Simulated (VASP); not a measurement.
# SmSb (P1) in VASP: single point with PBE+U

Aim: the single point of SmSb with PBE+U.

Program: VASP 6.6.1. These are calculated values, not measurements. Logs are shortened: lines on timing, memory, paths and dates and some standing lists are left out, and cuts for length are marked.

## Step 1: The cell of the first run

The typed cell holds 2 atoms: a = 4.243 Å, b = 4.131 Å, c = 4.198 Å, α = 60.39°, β = 60.56°, γ = 60.13°.

## Step 2: Single point, PBE+U, collinear spin, ferromagnetic start

Contents of POSCAR:

```
SmSb
1.0
   -0.0436750000      3.0024020000      2.9977970000
    2.9074950000      0.0197370000      2.9343850000
    2.9525140000      2.9840090000     -0.0252820000
Sm Sb
1 1
Direct
    0.0402010000      0.8587430000      0.1072330000
    0.5134920000      0.4455020000      0.5915620000
```

Contents of INCAR.step1:

```
  PREC = Accurate
  ENCUT = 520
  EDIFF = 1E-7
  ISMEAR = -1
  SIGMA = 0.0161
  LREAL = F
  LASPH = T
  NELM = 150
  ALGO = Normal
  ISIF = 2
  LWAVE = F
  LCHARG = T
  ISPIN = 2
  MAGMOM = 5 0
  LMAXMIX = 6
  LDAU = T
  LDAUTYPE = 2
  LDAUL = 3 -1
  LDAUU = 5.02 0
  LDAUJ = 0 0
  LDAUPRINT = 1
  GGA = PE
  NBANDS = 22
```

Contents of KPOINTS.step1:

```
Automatic mesh
0
Gamma
  5 5 5
  0 0.5 0.5
```

Contents of INCAR.step2:

```
  PREC = Accurate
  ENCUT = 520
  EDIFF = 1E-7
  ISMEAR = -5
  SIGMA = 0.0161
  LREAL = F
  LASPH = T
  NELM = 150
  ALGO = Normal
  ISIF = 2
  LWAVE = F
  LCHARG = F
  ISPIN = 2
  MAGMOM = 5 0
  LORBIT = 11
  LMAXMIX = 6
  LDAU = T
  LDAUTYPE = 2
  LDAUL = 3 -1
  LDAUU = 5.02 0
  LDAUJ = 0 0
  LDAUPRINT = 1
  GGA = PE
  NEDOS = 2001
  ICHARG = 11
```

Contents of KPOINTS.step2:

```
Automatic mesh
0
Gamma
  8 8 8
```

Potentials or basis: VASP PAW PBE potentials, release 64 (Sm, Sb).

Started as:

```console
$ cat potpaw_PBE.64/Sm/POTCAR potpaw_PBE.64/Sb/POTCAR > POTCAR
$ cp INCAR.step1 INCAR
$ cp KPOINTS.step1 KPOINTS
$ mpirun -np 1 vasp_std > vasp.out
$ cp INCAR.step2 INCAR
$ cp KPOINTS.step2 KPOINTS
$ mpirun -np 1 vasp_std > vasp.out
```

OUTCAR:

```text
PREC = Accurate
   ENCUT = 520
   EDIFF = 1E-7
   ISMEAR = -5
   LREAL = F
   LASPH = T
   NELM = 150
   ISIF = 2
   ISPIN = 2
   LORBIT = 11
   GGA = PE
   ICHARG = 11

 ion  position               nearest neighbor table
   1  0.040  0.859  0.107-   2 2.76   2 2.82   2 2.87   2 3.12   2 3.16   2 3.16
   2  0.513  0.446  0.592-   1 2.76   1 2.82   1 2.87   1 3.12   1 3.16   1 3.16

  LATTYP: Found a triclinic cell.
 ALAT       =     4.1891006136
 B/A-ratio  =     1.0160528059
 C/A-ratio  =     0.9861123556
 COS(alpha) =     0.0090905627
 COS(beta)  =     0.4909260283
 COS(gamma) =     0.5063115660

  Lattice vectors:

 A1 = (   0.0450190000,   2.9642720000,  -2.9596670000)
 A2 = (   2.9961890000,  -0.0183930000,  -3.0230790000)
 A3 = (  -2.9074950000,  -0.0197370000,  -2.9343850000)

Analysis of symmetry for initial positions (statically):
=====================================================================
 Subroutine PRICEL returns:
 Original cell was already a primitive cell.

 Routine SETGRP: Setting up the symmetry group for a
 triclinic supercell.

 Subroutine GETGRP returns: Found  1 space group operations
 (whereof  1 operations were pure point group operations)
 out of a pool of  2 trial point group operations.

The static configuration has the point symmetry C_1 .

Analysis of symmetry for dynamics (positions and initial velocities):
=====================================================================
 Subroutine PRICEL returns:
 Original cell was already a primitive cell.

 Routine SETGRP: Setting up the symmetry group for a
 triclinic supercell.

 Subroutine GETGRP returns: Found  1 space group operations
 (whereof  1 operations were pure point group operations)
 out of a pool of  2 trial point group operations.

The dynamic configuration has the point symmetry C_1 .

Analysis of structural, dynamic, and magnetic symmetry:
=====================================================================
 Subroutine PRICEL returns:
 Original cell was already a primitive cell.

 Routine SETGRP: Setting up the symmetry group for a
 triclinic supercell.

 Subroutine GETGRP returns: Found  1 space group operations
 (whereof  1 operations were pure point group operations)
 out of a pool of  2 trial point group operations.

The overall configuration has the point symmetry C_1 .

 Subroutine INISYM returns: Found  1 space group operations
 (whereof  1 operations are pure point group operations),
 and found     1 'primitive' translations

----------------------------------------------------------------------------------------

                                     Primitive cell

  volume of cell :      52.4496

  direct lattice vectors                    reciprocal lattice vectors
    -0.043675000  3.002402000  2.997797000    -0.166955250  0.166585177  0.164304842
     2.907495000  0.019737000  2.934385000     0.172000663 -0.168732256  0.171497333
[... 119 lines left out ...]
   IVDW    =     0    specifies the selected vdW correction
   LEPSILON=     F    determine dielectric tensor
   LRPA    =     F    only Hartree local field effects (RPA)
 spin polarized calculation
 Fermi weights with tetrahedron method with Bloechl corrections
  energy-cutoff  :      520.00
  volume of cell :       52.45
 maximum number of plane-waves:      1426

atom =   1  type =  1  l = 3

 onsite density matrix

spin component  1

  0.7704 -0.2504  0.0489 -0.1388  0.2186 -0.1490  0.0163
 -0.2504  0.4602 -0.1687 -0.2752  0.1704  0.0466 -0.1909
  0.0489 -0.1687  0.7616 -0.0759 -0.1291  0.2413 -0.2021
 -0.1388 -0.2752 -0.0759  0.8421  0.1015  0.0086 -0.0892
  0.2186  0.1704 -0.1291  0.1015  0.7360  0.2270 -0.0893
 -0.1490  0.0466  0.2413  0.0086  0.2270  0.6830  0.2044
  0.0163 -0.1909 -0.2021 -0.0892 -0.0893  0.2044  0.8006

spin component  2

  0.0058  0.0001  0.0014  0.0004 -0.0005  0.0003 -0.0002
  0.0001  0.0009  0.0001  0.0002 -0.0001  0.0000  0.0001
  0.0014  0.0001  0.0046  0.0001  0.0002 -0.0007  0.0005
  0.0004  0.0002  0.0001  0.0070 -0.0000 -0.0002  0.0004
 -0.0005 -0.0001  0.0002 -0.0000  0.0052 -0.0008 -0.0021
  0.0003  0.0000 -0.0007 -0.0002 -0.0008  0.0038 -0.0004
 -0.0002  0.0001  0.0005  0.0004 -0.0021 -0.0004  0.0061

 occupancies and eigenvectors

  o =  0.0009  v =  0.0000  0.0000  0.0000  0.0000  0.0000  0.0000  0.0000 -0.0196  0.9990 -0.0071 -0.0287  0.0003 -0.0147 -0.0245      0.0000  0.0000  0.0000  0.0000  0.0000  0.0000  0.0000  0.0000  0.0000  0.0000  0.0000  0.0000  0.0000  0.0000
  o =  0.0028  v =  0.0000  0.0000  0.0000  0.0000  0.0000  0.0000  0.0000  0.0791  0.0215 -0.0118 -0.0154  0.6068  0.6420  0.4611      0.0000  0.0000  0.0000  0.0000  0.0000  0.0000  0.0000  0.0000  0.0000  0.0000  0.0000  0.0000  0.0000  0.0000
  o =  0.0030  v =  0.0000  0.0000  0.0000  0.0000  0.0000  0.0000  0.0000  0.4691  0.0009 -0.6965 -0.0817  0.2165 -0.4376  0.2232      0.0000  0.0000  0.0000  0.0000  0.0000  0.0000  0.0000  0.0000  0.0000  0.0000  0.0000  0.0000  0.0000  0.0000
  o =  0.0051  v =  0.0000  0.0000  0.0000  0.0000  0.0000  0.0000  0.0000 -0.2796 -0.0054  0.4627 -0.1123  0.4106 -0.6193  0.3782      0.0000  0.0000  0.0000  0.0000  0.0000  0.0000  0.0000  0.0000  0.0000  0.0000  0.0000  0.0000  0.0000  0.0000
  o =  0.0065  v =  0.0000  0.0000  0.0000  0.0000  0.0000  0.0000  0.0000 -0.7006 -0.0004 -0.4661  0.5288  0.0696 -0.0327  0.0800      0.0000  0.0000  0.0000  0.0000  0.0000  0.0000  0.0000  0.0000  0.0000  0.0000  0.0000  0.0000  0.0000  0.0000
  o =  0.0071  v =  0.0000  0.0000  0.0000  0.0000  0.0000  0.0000  0.0000 -0.3833 -0.0191 -0.2376 -0.7181 -0.3658  0.1079  0.3677      0.0000  0.0000  0.0000  0.0000  0.0000  0.0000  0.0000  0.0000  0.0000  0.0000  0.0000  0.0000  0.0000  0.0000
  o =  0.0081  v =  0.0000  0.0000  0.0000  0.0000  0.0000  0.0000  0.0000  0.2395  0.0349  0.1642  0.4295 -0.5270 -0.0024  0.6725      0.0000  0.0000  0.0000  0.0000  0.0000  0.0000  0.0000  0.0000  0.0000  0.0000  0.0000  0.0000  0.0000  0.0000
  o =  0.0156  v =  0.3536  0.7366  0.2301  0.3846 -0.2437 -0.0580  0.2621  0.0000  0.0000  0.0000  0.0000  0.0000  0.0000  0.0000      0.0000  0.0000  0.0000  0.0000  0.0000  0.0000  0.0000  0.0000  0.0000  0.0000  0.0000  0.0000  0.0000  0.0000
  o =  0.1050  v = -0.3276  0.0099  0.4437 -0.0254  0.4678 -0.5839  0.3677  0.0000  0.0000  0.0000  0.0000  0.0000  0.0000  0.0000      0.0000  0.0000  0.0000  0.0000  0.0000  0.0000  0.0000  0.0000  0.0000  0.0000  0.0000  0.0000  0.0000  0.0000
  o =  0.9855  v =  0.4953  0.0257  0.5067 -0.2049  0.4932  0.2828 -0.3634  0.0000  0.0000  0.0000  0.0000  0.0000  0.0000  0.0000      0.0000  0.0000  0.0000  0.0000  0.0000  0.0000  0.0000  0.0000  0.0000  0.0000  0.0000  0.0000  0.0000  0.0000
  o =  0.9857  v = -0.3891 -0.0028  0.1325  0.7344  0.1377  0.0716 -0.5173  0.0000  0.0000  0.0000  0.0000  0.0000  0.0000  0.0000      0.0000  0.0000  0.0000  0.0000  0.0000  0.0000  0.0000  0.0000  0.0000  0.0000  0.0000  0.0000  0.0000  0.0000
  o =  0.9871  v =  0.4530 -0.0009 -0.5826  0.2140  0.3992 -0.4784 -0.1461  0.0000  0.0000  0.0000  0.0000  0.0000  0.0000  0.0000      0.0000  0.0000  0.0000  0.0000  0.0000  0.0000  0.0000  0.0000  0.0000  0.0000  0.0000  0.0000  0.0000  0.0000
  o =  0.9872  v =  0.1080 -0.0608  0.2686 -0.2031 -0.5116 -0.5845 -0.5175  0.0000  0.0000  0.0000  0.0000  0.0000  0.0000  0.0000      0.0000  0.0000  0.0000  0.0000  0.0000  0.0000  0.0000  0.0000  0.0000  0.0000  0.0000  0.0000  0.0000  0.0000
  o =  0.9878  v =  0.3925 -0.6730  0.2536  0.4278 -0.1959 -0.0081  0.3276  0.0000  0.0000  0.0000  0.0000  0.0000  0.0000  0.0000      0.0000  0.0000  0.0000  0.0000  0.0000  0.0000  0.0000  0.0000  0.0000  0.0000  0.0000  0.0000  0.0000  0.0000

 number of electron      21.0000001 magnetization       5.0700567

 Free energy of the ion-electron system (eV)
  ---------------------------------------------------
  ext. energy  EPLUGINS =         0.00000000
  ---------------------------------------------------
  free energy    TOTEN  =       -13.41371165 eV

  energy without entropy =      -13.41371165  energy(sigma->0) =      -13.41371165

 E-fermi :   6.0456     XC(G=0): -10.5830

 val. band max:        6.2883011444   @ k =   0.0000   0.0000   0.0000
 cond. band min:       6.0306170782   @ k =  -0.2500   0.2500   0.2500
 fundamental gap:     -0.2576840662
 Fermi energy:         6.0456344038

 spin component 1

 k-point     1 :       0.0000    0.0000    0.0000
  band No.  band energies     occupation
      1     -34.7775      1.00000
      2     -14.1433      1.00000
      3     -14.1079      1.00000
      4     -13.9971      1.00000
      5      -3.9284      1.00000
      6       0.7479      1.00000
[... 943 lines left out ...]
      6       3.2445      1.00000
[... 9 lines left out ...]
     16      10.4311      0.00000
     17      10.4826      0.00000

 [... further k-points ...]

------------------------ aborting loop because EDIFF is reached ----------------------------------------

  FORCE on cell =-STRESS in cart. coord.  units (eV):
  Direction    XX          YY          ZZ          XY          YZ          ZX
  --------------------------------------------------------------------------------------
  -------------------------------------------------------------------------------------
  Total        6.8289918      4.5944088      5.3471797      0.5924792      0.4159250     -0.7128319
  in kB      208.6052722    140.3454460    163.3403467     18.0984681     12.7052636    -21.7748815
  external PRESSURE =     170.7636883 kB  Pullay stress =       0.0000000 kB

 VOLUME and BASIS-vectors are now :
 -----------------------------------------------------------------------------
  energy-cutoff  :      520.00
  volume of cell :       52.45
      direct lattice vectors                 reciprocal lattice vectors
    -0.043675000  3.002402000  2.997797000    -0.166955250  0.166585177  0.164304842
     2.907495000  0.019737000  2.934385000     0.172000663 -0.168732256  0.171497333
     2.952514000  2.984009000 -0.025282000     0.166846681  0.168623687 -0.166451920

 POSITION                                       TOTAL-FORCE (eV/Angst)
 -----------------------------------------------------------------------------------
      2.81164      0.45763      2.63769         1.830060     -0.836215      1.240967
      3.01946      3.31573      2.83166        -1.830060      0.836215     -1.240967
 -----------------------------------------------------------------------------------
    total drift:                                0.005793      0.001736     -0.007834

  FREE ENERGIE OF THE ION-ELECTRON SYSTEM (eV)
  ---------------------------------------------------
  free  energy   TOTEN  =       -13.4137116544 eV

  energy  without entropy=      -13.4137116544  energy(sigma->0) =      -13.41371165

 total charge

# of ion       s       p       d       f       tot
--------------------------------------------------
    1        2.040   5.655   0.771   5.070  13.535
    2        1.143   1.519   0.023   0.000   2.685
--------------------------------------------------
tot          3.183   7.174   0.793   5.070  16.221

 magnetization (x)

# of ion       s       p       d       f       tot
--------------------------------------------------
    1       -0.016  -0.093   0.084   5.002   4.977
    2       -0.008  -0.067   0.002   0.000  -0.074
--------------------------------------------------
tot         -0.024  -0.160   0.086   5.002   4.904
```

It took 23 min on 1 thread of Intel Xeon Platinum 8488C (Sapphire Rapids), shared host; peak memory 0.55 GiB.

Results:

| Quantity | Value |
| --- | --- |
| Net moment | 5.07 μB per cell |
| Site moments | Sm +4.98; Sb -0.07 μB |
| Valence electrons inside the program's atomic spheres | Sm 13.54; Sb 2.69 |

Levels at points of the mesh, in eV from the Fermi level:
Spin up:
```csv
k point,band 9,band 10,band 11,band 12,band 13,band 14,band 15,band 16,band 17
"(0.00, 0.00, 0.00)",-4.62,-4.59,0.03,0.11,0.36,0.54,0.82,1.21,1.55
"(0.50, 0.00, 0.00)",-4.52,-4.47,-4.26,-1.88,-1.63,0.01,0.65,3.23,3.97
"(0.00, 0.50, 0.00)",-4.54,-4.54,-4.22,-2.18,-2.07,0.11,0.75,3.48,3.81
"(0.50, 0.50, 0.00)",-4.55,-4.54,-2.21,-1.29,-0.46,0.44,0.58,1.00,3.34
"(0.00, 0.00, 0.50)",-4.52,-4.47,-4.25,-1.96,-1.64,0.01,0.65,3.21,3.54
"(0.50, 0.00, 0.50)",-4.55,-4.54,-2.24,-1.33,-0.51,0.47,0.54,1.15,3.43
"(0.00, 0.50, 0.50)",-4.55,-4.54,-2.12,-1.20,-0.54,0.43,0.55,0.90,3.28
"(0.50, 0.50, 0.50)",-4.50,-4.47,-4.25,-2.04,-1.79,0.01,0.66,3.27,3.54
```
Spin down:
```csv
k point,band 5,band 6,band 7,band 8,band 9,band 10,band 11,band 12
"(0.00, 0.00, 0.00)",-9.93,0.24,0.28,0.41,1.55,1.87,2.34,2.88
"(0.50, 0.00, 0.00)",-7.84,-4.12,-1.70,-1.46,2.81,3.04,3.57,3.77
"(0.00, 0.50, 0.00)",-7.83,-4.10,-2.04,-1.93,2.93,3.32,3.44,3.89
"(0.50, 0.50, 0.00)",-8.80,-2.01,-1.14,-0.09,0.67,3.27,3.34,3.83
"(0.00, 0.00, 0.50)",-7.81,-4.12,-1.77,-1.48,2.79,3.04,3.59,3.74
"(0.50, 0.00, 0.50)",-8.82,-2.03,-1.18,-0.22,0.88,3.24,3.35,3.87
"(0.00, 0.50, 0.50)",-8.78,-1.91,-1.04,-0.20,0.57,3.27,3.32,3.84
"(0.50, 0.50, 0.50)",-7.80,-4.12,-1.85,-1.65,2.82,3.04,3.55,3.86
```

Eigenvalues of the final occupation matrices:
```tsv
site	spin	trace	eigenvalues
site 1 f	1	5.05	0.02 0.11 0.99 0.99 0.99 0.99 0.99
site 1 f	2	0.03	0.00 0.00 0.00 0.01 0.01 0.01 0.01
```

Caveat: the k points lie up to 0.37 Å⁻¹ apart; the magnetic or orbital state may not be the lowest; spin-orbit coupling is left out, which moves the levels of the heavy elements. The state reached can hang on the start; a lower one may exist.
